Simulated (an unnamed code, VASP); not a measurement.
# Cross-check of Ni4HO (OH/Ni(100)) between VASP and the unnamed code, part 2 of 2

One calculation is typed for both programs; each brings its own data sets. How far apart do they land? Of the first pair: The structure shown is the start of the unnamed-code relaxation below; VASP solves that cell, so the two are compared at the walk's first step.

VASP 6.6.1 and the unnamed code.

So far: Starting point; the unnamed code: relaxation, PBEsol.

### Step 3. VASP: single point, PBEsol, start cell, pair 1

Level of this step: PBEsol, spin-polarised from a ferromagnetic start; plane waves and PAW (Ni, O, H) (VASP).

The same cell, functional, mesh and smearing now go to VASP, with its own data sets.

Lines of VASP's logs that name or quote its potential files are left out.

Input file INCAR:

```
SYSTEM = Ni4HO
PREC = Accurate
ENCUT = 520
EDIFF = 1E-06
NELM = 200
ISMEAR = -1
SIGMA = 0.1
LREAL = .FALSE.
ALGO = Normal
GGA = PS
NBANDS = 34
ISPIN = 2
MAGMOM = 0.77 0.67 0.65 0.88 0.15 0
LASPH = .TRUE.
LMAXMIX = 4
LORBIT = 11
LWAVE = .FALSE.
LCHARG = .FALSE.
ISIF = 2
LDIPOL = .TRUE.
IDIPOL = 3
DIPOL = 0.5 0.5 0.51
LVHAR = .TRUE.
GGA_COMPAT = .FALSE.
NELMDL = -8
KPAR = 2
```

Input file POSCAR:

```
Ni4HO
1.0
    2.4890158698      0.0000000000      0.0000000000
    0.0000000000      2.4890158698      0.0000000000
    0.0000000000      0.0000000000     25.9899952269
Ni O H
4 1 1
Direct
    0.5000000000      0.5000000000      0.3462870971
    0.0000000000      0.0000000000      0.4140054627
    0.5000000000      0.5000000000      0.4800454518
    0.0000000000      0.0000000000      0.5429010231
    0.0000000000      0.0000000000      0.6160060770
    0.0000000000      0.0000000000      0.6537128942
```

Input file KPOINTS:

```
Automatic mesh
0
Gamma
12 12 1
0 0 0
```

The projector-augmented-wave data sets are Ni, O and H (PBE family, release 64).

Run with:

```bash
mpirun -np 2 vasp_std
```

Numbers of over 12 decimals in the logs are rounded to 6 here.

What it wrote:

```text
[banner, memory and clock lines left out]
running    2 mpi-ranks, on    1 nodes
 distrk:  each k-point on    1 cores,    2 groups
 distr:  one band on    1 cores,    1 groups

 POSCAR found type information on POSCAR NiO H
 POSCAR found :  3 types and       6 ions
|                                                                             |
|               ----> ADVICE to this user running VASP <----                  |
|                                                                             |
|     You enforced a specific xc type in the INCAR file but a different       |
|     [... a line on the potential file left out ...]
|     I HOPE YOU KNOW WHAT YOU ARE DOING!                                     |
|                                                                             |

 LDA part: xc-table for (Slater+PW92), standard interpolation
 POSCAR, INCAR and KPOINTS ok, starting setup
 FFT: planning ... GRIDC
 FFT: planning ... GRID_SOFT
 FFT: planning ... GRID
 WAVECAR not read
 entering main loop
       N       E                     dE             d eps       ncg     rms          rms(c)
DAV:   1     0.365957054069E+03    0.36596E+03   -0.20533E+04  3808   0.139E+03
DAV:   2     0.100498401625E+02   -0.35591E+03   -0.33162E+03  3954   0.323E+02
DAV:   3    -0.375505410748E+02   -0.47600E+02   -0.43265E+02  4956   0.132E+02
DAV:   4    -0.398905456262E+02   -0.23400E+01   -0.23165E+01  4264   0.280E+01
DAV:   5    -0.399363815469E+02   -0.45836E-01   -0.45758E-01  4538   0.371E+00
DAV:   6    -0.399388504363E+02   -0.24689E-02   -0.24688E-02  5014   0.743E-01
DAV:   7    -0.399389312944E+02   -0.80858E-04   -0.80858E-04  5158   0.117E-01
DAV:   8    -0.399389328206E+02   -0.15262E-05   -0.15261E-05  3962   0.148E-02    0.245E+01
DAV:   9    -0.573728712931E+02   -0.17434E+02   -0.85889E+01  5208   0.147E+02    0.399E+01
DAV:  10    -0.590111312247E+02   -0.16383E+01   -0.14779E+02  6422   0.158E+02    0.453E+01
DAV:  11    -0.389199540816E+02    0.20091E+02   -0.12396E+02  5622   0.829E+01    0.280E+01
DAV:  12    -0.373215492420E+02    0.15984E+01   -0.30291E+01  5150   0.729E+01    0.312E+01
DAV:  13    -0.337872777822E+02    0.35343E+01   -0.10319E+01  4932   0.575E+01    0.133E+01
DAV:  14    -0.334728950717E+02    0.31438E+00   -0.99137E+00  4450   0.505E+01    0.223E+01
[...]
DAV:  72    -0.321108852478E+02   -0.56980E-04   -0.47324E-05  4776   0.435E-02    0.162E-02
DAV:  73    -0.321109116993E+02   -0.26451E-04   -0.53080E-06  3792   0.127E-02    0.144E-02
DAV:  74    -0.321109353082E+02   -0.23609E-04   -0.13725E-06  2904   0.808E-03    0.121E-02
DAV:  75    -0.321109743607E+02   -0.39053E-04   -0.10280E-04  5180   0.572E-02    0.215E-02
DAV:  76    -0.321109951688E+02   -0.20808E-04   -0.24491E-05  4688   0.322E-02    0.736E-03
DAV:  77    -0.321110022558E+02   -0.70869E-05   -0.12778E-06  3208   0.731E-03    0.741E-03
DAV:  78    -0.321110041654E+02   -0.19096E-05   -0.14790E-07  2716   0.266E-03    0.707E-03
DAV:  79    -0.321110040056E+02    0.15979E-06   -0.19173E-07  2712   0.311E-03
   1 F= -.32111004E+02 E0= -.31984185E+02  d E =-.253638E+00  mag=     3.2442
```

OUTCAR, selected parts (step 3):

```text
ion  position               nearest neighbor table
   1  0.500  0.500  0.346-   2 2.49   2 2.49   2 2.49   2 2.49
   2  0.000  0.000  0.414-   3 2.46   3 2.46   3 2.46   3 2.46   1 2.49   1 2.49   1 2.49   1 2.49

  LATTYP: Found a simple tetragonal cell.
 ALAT       =     2.4890158698
 C/A-ratio  =    10.4418760612

 Subroutine GETGRP returns: Found  8 space group operations
 (whereof  8 operations were pure point group operations)

The static configuration has the point symmetry C_4v.

 Found     28 irreducible k-points:

   k-points           NKPTS =     28   k-points in BZ     NKDIM =     28   number of bands    NBANDS=     34

   dimension x,y,z NGX =    20 NGY =   20 NGZ =  196
   dimension x,y,z NGXF=    40 NGYF=   40 NGZF=  392

   ENCUT  =  520.0 eV  38.22 Ry    6.18 a.u.   4.63  4.63 48.32*2*pi/ulx,y,z

   NELECT =      47.0000    total number of electrons

 k-points in reciprocal lattice and weights: Automatic mesh
   0.00000000  0.00000000  0.00000000       0.007
   0.08333333  0.00000000  0.00000000       0.028
   0.16666667  0.00000000  0.00000000       0.028
   0.25000000  0.00000000  0.00000000       0.028
   0.33333333  0.00000000  0.00000000       0.028
   0.41666667  0.00000000  0.00000000       0.028
   0.50000000  0.00000000  0.00000000       0.014
   0.08333333  0.08333333  0.00000000       0.028
   0.16666667  0.08333333  0.00000000       0.056
[...]
0.50000000  0.41666667  0.00000000       0.028
   0.50000000  0.50000000  0.00000000       0.007

 dipolmoment           0.000000      0.000000     -0.083999 electrons x Angstroem

 average (electrostatic) potential at core
       1 -90.6155       2 -90.9488       3 -91.0152       4 -91.0299       5 -75.0625
       6 -39.1926

 E-fermi :   0.1369

 spin component 1
 k-point     1 :       0.0000    0.0000    0.0000
  band No.  band energies     occupation
    ...
     23      -0.5289      0.99872
     24      -0.5289      0.99872
     25      -0.4328      0.99666
     26      -0.1495      0.94604
     27      -0.1495      0.94604
     28       1.0707      0.00009
     29       1.7399      0.00000
     30       3.1605      0.00000
     31       4.2885      0.00000
     32       5.2713      0.00000
    ...

 k-point     2 :       0.0833    0.0000    0.0000
  band No.  band energies     occupation
    ...
     23      -0.6890      0.99974
     24      -0.4959      0.99822
     25      -0.4385      0.99684
     26      -0.2045      0.96812
     27      -0.1340      0.93757
     28       1.3779      0.00000
     29       2.0098      0.00000
     30       3.3363      0.00000
     31       4.4652      0.00000
     32       5.4399      0.00000
    ...

 k-point     3 :       0.1667    0.0000    0.0000
  band No.  band energies     occupation
    ...
     22      -0.9080      0.99997
     23      -0.7793      0.99990
     24      -0.5703      0.99915
     25      -0.3953      0.99514
     26      -0.0963      0.91149
     27       0.1602      0.44205
     28       1.9965      0.00000
     29       2.7050      0.00000
     30       3.8509      0.00000
     31       4.9822      0.00000
    ...

 k-point     4 :       0.2500    0.0000    0.0000
  band No.  band energies     occupation
    ...
     22      -0.8936      0.99997
     23      -0.8144      0.99993
     24      -0.5447      0.99891
     25      -0.4170      0.99608
     26      -0.0417      0.85644
     27       0.6978      0.00365
     28       2.8136      0.00000
     29       3.5993      0.00000
     30       4.6826      0.00000
     31       5.8157      0.00000
    ...

 k-point     5 :       0.3333    0.0000    0.0000
  band No.  band energies     occupation
    ...
     22      -0.7127      0.99980
     23      -0.6240      0.99950
     24      -0.5057      0.99838
     25      -0.4876      0.99806
     26       0.0180      0.76646
     27       1.2745      0.00001
     28       3.7997      0.00000
     29       4.2823      0.00000
     30       5.6041      0.00000
     31       5.8125      0.00000
    ...

 k-point     6 :       0.4167    0.0000    0.0000
  band No.  band energies     occupation
    ...
     22      -0.5890      0.99930
     23      -0.4741      0.99778
     24      -0.4242      0.99635
     25      -0.0334      0.84593
     26       0.0646      0.67318
     27       1.6163      0.00000
     28       2.7762      0.00000
     29       4.9486      0.00000
     30       5.1177      0.00000
     31       6.9599      0.00000
    ...

  Total       -1.1490441     -1.1490441     -4.0486006      0.0000000      0.0000000      0.0000000
  in kB      -11.4336729    -11.4336729    -40.2859855      0.0000000      0.0000000      0.0000000
  external PRESSURE =     -21.0511104 kB  Pullay stress =       0.0000000 kB

  energy-cutoff  :      520.00
  volume of cell :      161.01
      direct lattice vectors                 reciprocal lattice vectors
     2.489015870  0.000000000  0.000000000     0.401765217  0.000000000  0.000000000
     0.000000000  2.489015870  0.000000000     0.000000000  0.401765217  0.000000000
     0.000000000  0.000000000 25.989995227     0.000000000  0.000000000  0.038476344

 POSITION                                       TOTAL-FORCE (eV/Angst)
 -----------------------------------------------------------------------------------
      1.24451      1.24451      9.00000         0.000000     -0.000000      0.657967
      0.00000      0.00000     10.76000        -0.000000     -0.000000     -0.621521
      1.24451      1.24451     12.47638        -0.000000     -0.000000     -0.364175
      0.00000      0.00000     14.10999        -0.000000     -0.000000      1.796556
      0.00000      0.00000     16.01000         0.000000      0.000000     -0.949738
      0.00000      0.00000     16.99000        -0.000000     -0.000000     -0.519089
 -----------------------------------------------------------------------------------
    total drift:                               -0.000000     -0.000000      0.000290

  FREE ENERGIE OF THE ION-ELECTRON SYSTEM (eV)
  ---------------------------------------------------
  free  energy   TOTEN  =       -32.1110040056 eV

  energy  without entropy=      -31.8573660441  energy(sigma->0) =      -31.98418502

 vacuum level on the upper side and lower side of the slab         2.703         5.156

 total charge
# of ion       s       p       d       tot
------------------------------------------
    1        0.472   0.340   8.309   9.121
    2        0.501   0.509   8.315   9.325
    3        0.521   0.554   8.331   9.405
    4        0.473   0.470   8.304   9.247
    5        1.567   3.412   0.000   4.979
    6        0.601   0.116   0.000   0.717
--------------------------------------------------
tot          4.135   5.401  33.259  42.795

 magnetization (x)
# of ion       s       p       d       tot
------------------------------------------
    1       -0.003  -0.017   0.751   0.731
    2       -0.007  -0.024   0.663   0.632
    3       -0.006  -0.026   0.647   0.615
    4       -0.008  -0.019   0.865   0.839
    5        0.010   0.404   0.000   0.414
    6       -0.000   0.005   0.000   0.005
--------------------------------------------------
tot         -0.013   0.323   2.926   3.236

[... 6 further parts left out ...]
```

### Step 4. Comparison

Known differences besides the potentials themselves: VASP starts from the moments at which the unnamed code ended; the data sets hold 79 valence electrons in the unnamed code (on its default PAW (the set named soft_2) files) and 47 in VASP; the cutoff is 420 eV in the unnamed code and 520 eV in VASP; the unnamed code makes its cores anew for this functional, VASP keeps those of its PBE data sets. Total energies have different zeros and are not compared.

Forces (eV/Å; atoms numbered as in POSCAR):

| atom | unnamed code x, y, z | VASP x, y, z |
| --- | --- | --- |
| Ni1 | 0.000, 0.000, 0.673 | 0.000, 0.000, 0.658 |
| Ni2 | 0.000, 0.000, -0.643 | 0.000, 0.000, -0.622 |
| Ni3 | 0.000, 0.000, -0.356 | 0.000, 0.000, -0.364 |
| Ni4 | 0.000, 0.000, 1.838 | 0.000, 0.000, 1.797 |
| O5 | 0.000, 0.000, -0.858 | 0.000, 0.000, -0.950 |
| H6 | 0.000, 0.000, -0.654 | 0.000, 0.000, -0.519 |

The forces differ by 40 meV/Å r.m.s., which is 7.3 % of the r.m.s. force of 0.545 eV/Å (both taken over all components). Moments aren't recorded for both runs of this pair, so they may hold unlike magnetic states. Where the cell holds vacuum, a pressure given here is an average over it and none of the material.

### Step 5. Further runs

Further runs change the set-up of one program: the unnamed code's method, potentials or start, or VASP's data sets, cutoff or form of LDA. The table gives that difference for each run.

| run | r.m.s. force difference (meV/Å) |
| --- | --- |
| as above | 40 |
| VASP with the data sets Ni_sv_GW, O and H | 42 |

### Step 6. The unnamed code: relaxation, PBEsol

This run makes the geometry at which the two programs are then compared.

The structure compared here is the end of the unnamed-code relaxation.

This is the run of step 2 again, met here at its other cell.

### Step 7. VASP: single point, PBEsol, relaxed atoms in a fixed cell, pair 2

The same cell, functional, mesh and smearing now go to VASP, with its own data sets.

INCAR, as its differences from that of step 3:

```diff
@@ -21,3 +21,3 @@
 IDIPOL = 3
-DIPOL = 0.5 0.5 0.51
+DIPOL = 0.5 0.5 0.509
 LVHAR = .TRUE.
```

Input file POSCAR:

```
Ni4HO
1.0
    2.4890158698      0.0000000000      0.0000000000
    0.0000000000      2.4890158698      0.0000000000
    0.0000000000      0.0000000000     25.9899952269
Ni O H
4 1 1
Direct
    0.5000000000      0.5000000000      0.3462870971
    0.0000000000      0.0000000000      0.4140054627
    0.5000000000      0.5000000000      0.4796549754
    0.0000000000      0.0000000000      0.5450132048
    0.0000000000      0.0000000000      0.6121870948
    0.0000000000      0.0000000000      0.6493073099
```

KPOINTS is that of step 3.

Run with:

```bash
mpirun -np 2 vasp_std
```

What it wrote:

```text
[banner, memory and clock lines left out]
running    2 mpi-ranks, on    1 nodes
[...]
[... a notice as in an earlier step ...]

 LDA part: xc-table for (Slater+PW92), standard interpolation
 POSCAR, INCAR and KPOINTS ok, starting setup
[...]
entering main loop
       N       E                     dE             d eps       ncg     rms          rms(c)
DAV:   1     0.369022394249E+03    0.36902E+03   -0.20539E+04  3808   0.139E+03
DAV:   2     0.105485470871E+02   -0.35847E+03   -0.33403E+03  3970   0.323E+02
DAV:   3    -0.374471637936E+02   -0.47996E+02   -0.44365E+02  5058   0.133E+02
DAV:   4    -0.398759615122E+02   -0.24288E+01   -0.23938E+01  4286   0.286E+01
[...]
DAV:  57    -0.322612472419E+02   -0.26764E-05   -0.44219E-08  2816   0.985E-04    0.625E-04
DAV:  58    -0.322612484091E+02   -0.11672E-05   -0.19738E-08  2720   0.877E-04    0.532E-04
DAV:  59    -0.322612484012E+02    0.79526E-08   -0.16108E-08  2762   0.878E-04
   1 F= -.32261248E+02 E0= -.32137138E+02  d E =-.248220E+00  mag=     3.2168
```

Hardware: 2 MPI ranks of AMD EPYC 9R14 (Zen 4), shared host.

OUTCAR, selected parts (step 7):

```text
  Total       -0.9508040     -0.9508040     -0.9809036      0.0000000      0.0000000      0.0000000
  in kB       -9.4610660     -9.4610660     -9.7605740      0.0000000      0.0000000      0.0000000
  external PRESSURE =      -9.5609020 kB  Pullay stress =       0.0000000 kB

 POSITION                                       TOTAL-FORCE (eV/Angst)
 -----------------------------------------------------------------------------------
      1.24451      1.24451      9.00000        -0.000000     -0.000000      0.652826
      0.00000      0.00000     10.76000        -0.000000      0.000000     -0.646070
      1.24451      1.24451     12.46623         0.000000      0.000000     -0.013157
      0.00000      0.00000     14.16489         0.000000      0.000000     -0.033576
      0.00000      0.00000     15.91074         0.000000      0.000000     -0.101227
      0.00000      0.00000     16.87549         0.000000      0.000000      0.141203
 -----------------------------------------------------------------------------------
    total drift:                               -0.000000     -0.000000     -0.001112

  FREE ENERGIE OF THE ION-ELECTRON SYSTEM (eV)
  ---------------------------------------------------
  free  energy   TOTEN  =       -32.2612484012 eV

  energy  without entropy=      -32.0130282836  energy(sigma->0) =      -32.13713834

 magnetization (x)
# of ion       s       p       d       tot
------------------------------------------
    1       -0.003  -0.017   0.754   0.734
    2       -0.007  -0.023   0.661   0.630
    3       -0.006  -0.026   0.637   0.605
    4       -0.007  -0.015   0.905   0.882
    5        0.010   0.341   0.000   0.352
    6        0.002   0.005   0.000   0.007
--------------------------------------------------
tot         -0.010   0.264   2.957   3.211

[... 2 parts as in an earlier step ...]

[... 1 further part left out ...]
[key lines of the parts left out:]
E-fermi :   0.2462
```

### Step 8. Comparison

What differs besides the data sets and the points named for the pairs above, as far as they apply: the data sets hold 79 valence electrons in the unnamed code (on its default PAW (the set named soft_2) files) and 47 in VASP; site moments are counted in spheres of each program's own size. Total energies have different zeros and are not compared.

Compared:

| quantity | unnamed code | VASP | difference |
| --- | --- | --- | --- |
| total moment (μB) | 3.28 | 3.22 | +0.06 |
| moment on Ni4 (μB) | 0.88 | 0.88 | 0.00 |
| moment on Ni1 (μB) | 0.77 | 0.73 | +0.04 |
| moment on Ni2 (μB) | 0.67 | 0.63 | +0.04 |
| moment on Ni3 (μB) | 0.65 | 0.60 | +0.05 |
| moment on O5 (μB) | 0.15 | 0.35 | -0.20 |
| work function, lower of the two faces (eV) | 2.37 | 2.36 | 0.00 |
| work function, higher of the two faces (eV) | 5.04 | 5.02 | +0.01 |

Forces (eV/Å; atoms numbered as in POSCAR):

| atom | unnamed code x, y, z | VASP x, y, z |
| --- | --- | --- |
| Ni1 | 0.000, 0.000, 0.668 | 0.000, 0.000, 0.653 |
| Ni2 | 0.000, 0.000, -0.668 | 0.000, 0.000, -0.646 |
| Ni3 | 0.000, 0.000, -0.001 | 0.000, 0.000, -0.013 |
| Ni4 | 0.000, 0.000, 0.000 | 0.000, 0.000, -0.034 |
| O5 | 0.000, 0.000, 0.001 | 0.000, 0.000, -0.101 |
| H6 | 0.000, 0.000, -0.001 | 0.000, 0.000, 0.141 |

The forces differ by 43 meV/Å r.m.s., which is 19.3 % of the r.m.s. force of 0.220 eV/Å (both taken over all components). Where the cell holds vacuum, a pressure given here is an average over it and none of the material.

### Step 9. What came out

| Quantity | Value |
| --- | --- |
| r.m.s. force difference (single point, PBEsol, start cell, pair 1) | 7.3 % of the r.m.s. force |
| r.m.s. force difference (single point, PBEsol, relaxed atoms in a fixed cell, pair 2) | 19 % of the r.m.s. force |

In words: The r.m.s. force difference is 19 % of the r.m.s. force (single point, PBEsol, relaxed atoms in a fixed cell, pair 2), beyond the 3 % picked in this series as the mark of a large difference. The data sets hold unlike numbers of valence electrons (79 in the unnamed code and 47 in VASP), so part of the differences may come from the potentials. For single point, PBEsol, start cell, pair 1, no further run moves any of the tabulated differences by more than a quarter of its size. What causes the difference of the single point, PBEsol, relaxed atoms in a fixed cell, pair 2 pair stays open here. Such differences can come from data sets, numerical settings and the points named under the comparisons, not from the functional's error against experiment.

[Lines on the potential files, build, host, timing and source positions are cut from VASP's logs without a mark.]

[Logs are printed without paths, hosts, clocks, repeated set-up lines and the standing remarks that a program may print on its own settings, such as how far it seeks lower states.]

[Hosts, paths, dates, database ids (printed as entryN), source tags and the programs' standing remarks are cut or masked in the printed files.]

[VASP runs that did not converge can be left out without a line of their own.]
